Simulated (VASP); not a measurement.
Computed with r2SCAN meta-GGA, VASP's PBE PAW potentials (set 64) (plane waves; VASP).

A VASP calculation is set up with these files.

KPOINTS_OPT:
```
k-points along high-symmetry lines
10
Line-mode
Reciprocal
  0.000000   0.000000   0.000000 ! GAMMA
 -0.500000  -0.500000   0.000000 ! X

 -0.500000  -0.500000   0.000000 ! X
 -0.375000  -0.375000   0.250000 ! U

 -0.375000  -0.000000   0.375000 ! K
  0.000000   0.000000   0.000000 ! GAMMA

  0.000000   0.000000   0.000000 ! GAMMA
 -0.000000  -0.000000   0.500000 ! L

 -0.000000  -0.000000   0.500000 ! L
 -0.500000  -0.250000   0.250000 ! W

 -0.500000  -0.250000   0.250000 ! W
 -0.500000  -0.500000   0.000000 ! X
```

**INCAR**
```
SYSTEM = HgS
PREC = Accurate; ENCUT = 400; LREAL = .False.
LASPH = .True.
EDIFF = 1E-7; NELM = 100; ALGO = Normal
LMAXMIX = 6; LMIXTAU = .True.
ISMEAR = -5
METAGGA = R2SCAN
ISIF = 2
LWAVE = .False.; LCHARG = .False.; LORBIT = 11
NEDOS = 601
```

### POSCAR
```
HgS
1
    0.0000000000     2.9679274619     2.9679274619
    2.9679274619     0.0000000000     2.9679274619
    2.9679274619     2.9679274619     0.0000000000
Hg S
1 1
Direct
  0.0000000000   0.0000000000   0.0000000000
  0.2500000000   0.2500000000   0.2500000000
```

**KPOINTS**
```
Automatic mesh
0
Gamma
12 12 12
0 0 0
```

POTCAR, in this order: Hg S (PBE.64 set). Program: vasp_std.

Output

OSZICAR:
```
       N       E                     dE             d eps       ncg     rms          rms(c)
DAV:   1     0.416733831102E+02    0.41673E+02   -0.78058E+03  1912   0.103E+03
DAV:   2    -0.594073246187E+02   -0.10108E+03   -0.96408E+02  2167   0.265E+02
DAV:   3    -0.634626292112E+02   -0.40553E+01   -0.40412E+01  2182   0.555E+01
DAV:   4    -0.634907444235E+02   -0.28115E-01   -0.28110E-01  2132   0.482E+00
DAV:   5    -0.634911335436E+02   -0.38912E-03   -0.38912E-03  2227   0.552E-01    0.976E+00
DAV:   6    -0.576359648692E+02    0.58552E+01   -0.38574E+00  1917   0.315E+01    0.113E+01
DAV:   7    -0.576740096421E+02   -0.38045E-01   -0.34228E-01  1882   0.718E+00    0.676E+00
DAV:   8    -0.576138722019E+02    0.60137E-01   -0.24256E-01  1872   0.468E+00    0.148E+00
DAV:   9    -0.577356007253E+02   -0.12173E+00   -0.11789E-01  1872   0.333E+00    0.462E-01
DAV:  10    -0.577393967300E+02   -0.37960E-02   -0.10579E-02  1972   0.106E+00    0.233E-01
DAV:  11    -0.577373977727E+02    0.19990E-02   -0.38810E-03  1922   0.677E-01    0.215E-01
DAV:  12    -0.577419457336E+02   -0.45480E-02   -0.26292E-03  1892   0.477E-01    0.823E-02
DAV:  13    -0.577356571219E+02    0.62886E-02   -0.27477E-03  1872   0.558E-01    0.861E-02
DAV:  14    -0.577414017216E+02   -0.57446E-02   -0.87092E-04  1872   0.312E-01    0.405E-02
DAV:  15    -0.577416374056E+02   -0.23568E-03   -0.30516E-05  2122   0.532E-02    0.375E-02
DAV:  16    -0.577421670906E+02   -0.52968E-03   -0.25103E-04  1872   0.144E-01    0.683E-03
DAV:  17    -0.577421660111E+02    0.10795E-05   -0.10279E-05  2107   0.256E-02    0.949E-03
DAV:  18    -0.577421679380E+02   -0.19269E-05   -0.10405E-06  1887   0.115E-02    0.667E-03
DAV:  19    -0.577421679444E+02   -0.64147E-08   -0.15658E-07  1419   0.286E-03
   1 F= -.57742168E+02 E0= -.57742168E+02  d E =0.000000E+00
       N       E                     dE             ncg
```

File OUTCAR:
```
------------------------ aborting loop because EDIFF is reached ----------------------------------------
  FORCE on cell =-STRESS in cart. coord.  units (eV):
  Direction    XX          YY          ZZ          XY          YZ          ZX
  --------------------------------------------------------------------------------------
  Total        0.0110427      0.0110427      0.0110427      0.0000000      0.0000000      0.0000000
  in kB        0.3383747      0.3383747      0.3383747      0.0000000      0.0000000      0.0000000
  external PRESSURE =       0.3383747 kB  Pullay stress =       0.0000000 kB
  volume of cell :       52.29
      direct lattice vectors                 reciprocal lattice vectors
     0.000000000  2.967927462  2.967927462    -0.168467729  0.168467729  0.168467729
     2.967927462  0.000000000  2.967927462     0.168467729 -0.168467729  0.168467729
     2.967927462  2.967927462  0.000000000     0.168467729  0.168467729 -0.168467729
 POSITION                                       TOTAL-FORCE (eV/Angst)
 -----------------------------------------------------------------------------------
      0.00000      0.00000      0.00000         0.000000      0.000000      0.000000
      1.48396      1.48396      1.48396        -0.000000     -0.000000      0.000000
 -----------------------------------------------------------------------------------
    total drift:                               -0.000000     -0.000000     -0.000000
  FREE ENERGIE OF THE ION-ELECTRON SYSTEM (eV)
  ---------------------------------------------------
  free  energy   TOTEN  =       -57.7421679444 eV

  energy  without entropy=      -57.7421679444  energy(sigma->0) =      -57.74216794

 total charge

# of ion       s       p       d       tot
------------------------------------------
    1        0.654   0.392   9.405  10.451
    2        1.331   2.330   0.000   3.661
--------------------------------------------------
tot          1.985   2.722   9.405  14.112
```
(Selected blocks of OUTCAR.)

For a metal the tetrahedron method with Blöchl corrections gives inexact stress and forces.

The compound is HgS in the zinc blende structure, metacinnabar; cinnabar is the stable form. It was relaxed first.
